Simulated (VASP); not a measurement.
# Sr3SiS (antiperovskite type (invented)) (Pm-3m) in VASP: notebook

Sr3SiS (antiperovskite type (invented)) is run at these levels: PBE; tasks: single point, relaxation of cell and atoms.

All numbers are computed with VASP 6.6.1; they aren't measurements. Logs are shortened: lines on timing, memory, paths and dates and some standing lists are left out, and cuts for length are marked.

## 1. The cell of the first run

It takes space group Pm-3m (No. 221, cubic). The conventional cell has a = 5.595 Å, b = 5.595 Å, c = 5.595 Å, α = 90.00°, β = 90.00°, γ = 90.00°. Within 5.2 Å of Si (site symmetry m-3m) lie 12 Sr at 3.96 Å and 8 S at 4.85 Å. S (site symmetry m-3m) has 6 Sr at 2.80 Å within 3.7 Å. Sr (site symmetry 4/mmm) has 2 S at 2.80 Å within 3.7 Å.

## 2. Single point, PBE

Contents of INCAR:

```
SYSTEM = Sr3SiS
PREC = Accurate ; ENCUT = 520
EDIFF = 1E-6 ; ISMEAR = 0
SIGMA = 0.1 ; LREAL = .False.
LASPH = .True. ; NELM = 100
ALGO = Normal ; ISIF = 2
LWAVE = .False. ; LCHARG = .False.
GGA = PE ; NBANDS = 28
```

Contents of KPOINTS:

```
Automatic mesh
0
Gamma
  6 6 6
  0 0 0
```

Contents of POSCAR:

```
Sr3SiS
1.0
    5.5948990576      0.0000000000      0.0000000000
    0.0000000000      5.5948990576      0.0000000000
    0.0000000000      0.0000000000      5.5948990576
Si S Sr
1 1 3
Direct
    0.0000000000      0.0000000000      0.0000000000
    0.5000000000      0.5000000000      0.5000000000
    0.5000000000      0.5000000000      0.0000000000
    0.5000000000      0.0000000000      0.5000000000
    0.0000000000      0.5000000000      0.5000000000
```

Potentials or basis: VASP PAW PBE potentials, release 64 (Si, S, Sr_sv).

On the command line:

```sh
$ cat potpaw_PBE.64/Si/POTCAR potpaw_PBE.64/S/POTCAR potpaw_PBE.64/Sr_sv/POTCAR > POTCAR
$ mpirun -np 1 vasp_std > vasp.out
```

OUTCAR:

```text
SYSTEM = Sr3SiS
   PREC = Accurate
   ENCUT = 520
   EDIFF = 1E-6
   ISMEAR = 0
   LREAL = .False.
   LASPH = .True.
   NELM = 100
   ISIF = 2
   GGA = PE

 ion  position               nearest neighbor table
   1  0.000  0.000  0.000-   3 3.96   4 3.96   5 3.96   4 3.96   5 3.96   3 3.96   5 3.96   5 3.96
                             3 3.96   4 3.96   4 3.96   3 3.96
   2  0.500  0.500  0.500-   3 2.80   4 2.80   5 2.80   3 2.80   4 2.80   5 2.80
   3  0.500  0.500  0.000-   2 2.80   2 2.80   4 3.96   5 3.96   1 3.96   4 3.96   5 3.96   1 3.96
                             4 3.96   4 3.96   1 3.96   5 3.96   5 3.96   1 3.96
   4  0.500  0.000  0.500-   2 2.80   2 2.80   3 3.96   5 3.96   1 3.96   3 3.96   1 3.96   3 3.96
                             5 3.96   3 3.96   1 3.96   5 3.96   1 3.96   5 3.96
   5  0.000  0.500  0.500-   2 2.80   2 2.80   3 3.96   4 3.96   1 3.96   3 3.96   1 3.96   4 3.96
                             1 3.96   1 3.96   3 3.96   4 3.96   3 3.96   4 3.96

  LATTYP: Found a simple cubic cell.
 ALAT       =     5.5948990576

  Lattice vectors:

 A1 = (   5.5948990576,   0.0000000000,   0.0000000000)
 A2 = (   0.0000000000,   5.5948990576,   0.0000000000)
 A3 = (   0.0000000000,   0.0000000000,   5.5948990576)

Analysis of symmetry for initial positions (statically):
=====================================================================
 Subroutine PRICEL returns:
 Original cell was already a primitive cell.

 Routine SETGRP: Setting up the symmetry group for a
 simple cubic supercell.

 Subroutine GETGRP returns: Found 48 space group operations
 (whereof 48 operations were pure point group operations)
 out of a pool of 48 trial point group operations.

The static configuration has the point symmetry O_h .

Analysis of symmetry for dynamics (positions and initial velocities):
=====================================================================
 Subroutine PRICEL returns:
 Original cell was already a primitive cell.

 Routine SETGRP: Setting up the symmetry group for a
 simple cubic supercell.

 Subroutine GETGRP returns: Found 48 space group operations
 (whereof 48 operations were pure point group operations)
 out of a pool of 48 trial point group operations.

The dynamic configuration has the point symmetry O_h .

 Subroutine INISYM returns: Found 48 space group operations
 (whereof 48 operations are pure point group operations),
 and found     1 'primitive' translations

----------------------------------------------------------------------------------------
[... 96 lines left out ...]
   EDIFFG = 0.1E-04   stopping-criterion for IOM
   NSW    =      0    number of steps for IOM
   IBRION =     -1    ionic relax: 0-MD 1-quasi-New 2-CG
   NFREE  =      0    steps in history (QN), initial steepest desc. (CG)
   ISIF   =      2    stress and relaxation
   ISYM   =      2    0-nonsym 1-usesym 2-fastsym
   POTIM  = 0.5000    time-step for ionic-motion
   TEBEG  =    0.0;   TEEND  =   0.0 temperature during run
   PSTRESS=    0.0 pullay stress
   NELECT =      40.0000    total number of electrons
   NUPDOWN=      -1.0000    fix difference up-down
   EMIN   =  10.00;   EMAX   =-10.00  energy-range for DOS
   EFERMI =   0.00;   METHOD = LEGACY
   ISMEAR =     0;   SIGMA  =   0.10  broadening in eV -4-tet -1-fermi 0-gaus
   EFERMI_NEDOS =   21; number of points for ismear=-14 and -15
   IALGO  =     38    algorithm
   IMIX   =      4    mixing-type and parameters
     AMIX     =   0.40;   BMIX     =  1.00
     AMIX_MAG =   1.60;   BMIX_MAG =  1.00
  volume/ion in A,a.u.               =      35.03       236.38
  Fermi-wavevector in a.u.,A,eV,Ry     =   1.000697  1.891043 13.624798  1.001394
  Thomas-Fermi vector in A             =   2.133070
   LORBIT       =      0    0 simple, 1 ext, 2 COOP (PROOUT), +10 PAW based schemes
   GGA     = PE    functional components
   LHFCALC =     F    Hartree Fock is set to
   AEXX    =    0.0000 exact exchange contribution
   IVDW    =     0    specifies the selected vdW correction
   LEPSILON=     F    determine dielectric tensor
   LRPA    =     F    only Hartree local field effects (RPA)
 non-spin polarized calculation
 Gauss-broadening in eV      SIGMA  =   0.10
  energy-cutoff  :      520.00
  volume of cell :      175.14
 maximum number of plane-waves:      4752
 NGX is ok and might be reduce to    42
   NGX = 21   NGY = 21   NGZ = 21

 number of electron      40.0000002 magnetization

 Free energy of the ion-electron system (eV)
  ---------------------------------------------------
  ext. energy  EPLUGINS =         0.00000000
  ---------------------------------------------------
  free energy    TOTEN  =       -18.21323630 eV

  energy without entropy =      -18.21161489  energy(sigma->0) =      -18.21242560

 E-fermi :   3.0670     XC(G=0):  -8.2589

 val. band max:        3.0485488850   @ k =   0.0000   0.0000   0.0000
 cond. band min:       3.1641819399   @ k =   0.0000   0.0000   0.0000
 fundamental gap:      0.1156330549
 Fermi energy:         3.0669658870

 k-point     1 :       0.0000    0.0000    0.0000
  band No.  band energies     occupation
      1     -33.4025      2.00000
      2     -33.3578      2.00000
      3     -33.3578      2.00000
      4     -15.6543      2.00000
      5     -15.6543      2.00000
      6     -15.6543      2.00000
[... 609 lines left out ...]
     27       5.4693      0.00000
     28       7.0560      0.00000

------------------------ aborting loop because EDIFF is reached ----------------------------------------

  FORCE on cell =-STRESS in cart. coord.  units (eV):
  Direction    XX          YY          ZZ          XY          YZ          ZX
  --------------------------------------------------------------------------------------
  -------------------------------------------------------------------------------------
  Total        0.1164846      0.1164846      0.1164846     -0.0000000     -0.0000000      0.0000000
  in kB        1.0656201      1.0656201      1.0656201     -0.0000000     -0.0000000      0.0000000
  external PRESSURE =       1.0656201 kB  Pullay stress =       0.0000000 kB

 VOLUME and BASIS-vectors are now :
 -----------------------------------------------------------------------------
  energy-cutoff  :      520.00
  volume of cell :      175.14
      direct lattice vectors                 reciprocal lattice vectors
     5.594899058  0.000000000  0.000000000     0.178734234  0.000000000  0.000000000
     0.000000000  5.594899058  0.000000000     0.000000000  0.178734234  0.000000000
     0.000000000  0.000000000  5.594899058     0.000000000  0.000000000  0.178734234

 POSITION                                       TOTAL-FORCE (eV/Angst)
 -----------------------------------------------------------------------------------
      0.00000      0.00000      0.00000         0.000000      0.000000      0.000000
      2.79745      2.79745      2.79745         0.000000      0.000000      0.000000
      2.79745      2.79745      0.00000         0.000000      0.000000      0.000000
      2.79745      0.00000      2.79745         0.000000      0.000000      0.000000
      0.00000      2.79745      2.79745         0.000000      0.000000      0.000000
 -----------------------------------------------------------------------------------
    total drift:                                0.000000     -0.000000      0.000000

  FREE ENERGIE OF THE ION-ELECTRON SYSTEM (eV)
  ---------------------------------------------------
  free  energy   TOTEN  =       -18.2132363013 eV

  energy  without entropy=      -18.2116148891  energy(sigma->0) =      -18.21242560
```

Wall time 45 s (1 thread of AMD EPYC 9R45 (Zen 5), shared host); peak memory 0.27 GiB.

Results:

```
Free energy            : -18.2132 eV
Pressure               : 0.1 GPa
Band gap on the k mesh : zero (filled and empty bands touch)
```

Levels at points of the mesh, in eV from the Fermi level:
| k point | band 18 | band 19 | band 20 | band 21 | band 22 | band 23 |
| --- | --- | --- | --- | --- | --- | --- |
| (0.00, 0.00, 0.00) | -0.04 | -0.02 | -0.02 | -0.02 | 0.10 | 0.10 |
| (0.50, 0.00, 0.00) | -2.21 | -0.70 | -0.70 | 0.38 | 1.06 | 1.13 |
| (0.50, 0.50, 0.00) | -1.46 | -1.46 | -0.70 | 1.16 | 1.20 | 1.20 |
| (0.50, 0.50, 0.50) | -0.99 | -0.99 | -0.99 | 0.99 | 0.99 | 0.99 |

Caveat: semilocal functionals underestimate gaps, and a narrow one can read as zero.

## 3. Relaxation of cell and atoms, PBE

Contents of INCAR:

```
SYSTEM = Sr3SiS
PREC = Accurate ; ENCUT = 600
EDIFF = 1E-7 ; ISMEAR = 0
SIGMA = 0.1 ; LREAL = .FALSE.
LASPH = .TRUE. ; NELM = 100
ALGO = Normal ; ISIF = 3
LWAVE = .FALSE. ; LCHARG = .FALSE.
GGA = PE ; IBRION = 2
NSW = 100 ; EDIFFG = -0.005
```

Contents of KPOINTS:

```
regular mesh
0
G
  6 6 6
  0 0 0
```

POSCAR is that of step 2.

Potentials or basis: VASP PAW PBE potentials, release 64 (Si, S, Sr_sv).

On the command line:

```sh
$ cat potpaw_PBE.64/Si/POTCAR potpaw_PBE.64/S/POTCAR potpaw_PBE.64/Sr_sv/POTCAR > POTCAR
$ mpirun -np 1 vasp_std > vasp.out
```

Run time: 1.8 min. Hardware: 1 thread of AMD EPYC 9R45 (Zen 5), shared host; peak memory 0.36 GiB.

It converged, with:

```
Free energy                           : -18.2138 eV
Relaxed volume                        : 35.16 Å³/atom
Relaxed cell                          : a = 5.602 Å, b = 5.602 Å, c = 5.602 Å, α = 90.00°, β = 90.00°, γ = 90.00°
Space group after relaxing (to 0.1 Å) : Pm-3m (No. 221)
Energy gained by relaxing             : 0.0 meV/atom
Ionic steps                           : 2
Pressure after relaxing               : 0.0 GPa
Band gap on the k mesh                : zero (filled and empty bands touch)
```

Step by step:
```tsv
step	energy change (eV)	largest force (eV/Å)	pressure (GPa)	volume (Å³)
1	0.0000	0.0000	0.12	175.14
2	-0.0002	0.0000	0.00	175.81
```

Final structure:
```
CELL_PARAMETERS angstrom
5.60204 0.00000 0.00000
0.00000 5.60204 0.00000
0.00000 0.00000 5.60204
ATOMIC_POSITIONS crystal
Si 0.00000 0.00000 0.00000
S 0.50000 0.50000 0.50000
Sr 0.50000 0.50000 0.00000
Sr 0.50000 0.00000 0.50000
Sr 0.00000 0.50000 0.50000
```

Levels at points of the mesh, in eV from the Fermi level:
```tsv
k point	band 18	band 19	band 20	band 21	band 22	band 23
(0.00, 0.00, 0.00)	-0.06	-0.02	-0.02	-0.02	0.10	0.10
(0.50, 0.00, 0.00)	-2.21	-0.70	-0.70	0.38	1.05	1.13
(0.50, 0.50, 0.00)	-1.46	-1.46	-0.70	1.14	1.20	1.20
(0.50, 0.50, 0.50)	-0.99	-0.99	-0.99	0.98	0.98	0.98
```

Caveat: the highest band is partly filled, so the run has too few bands; semilocal functionals underestimate gaps, and a narrow one can read as zero.

The gap in the log of VASP goes by the Fermi energy; the results here count the filled bands.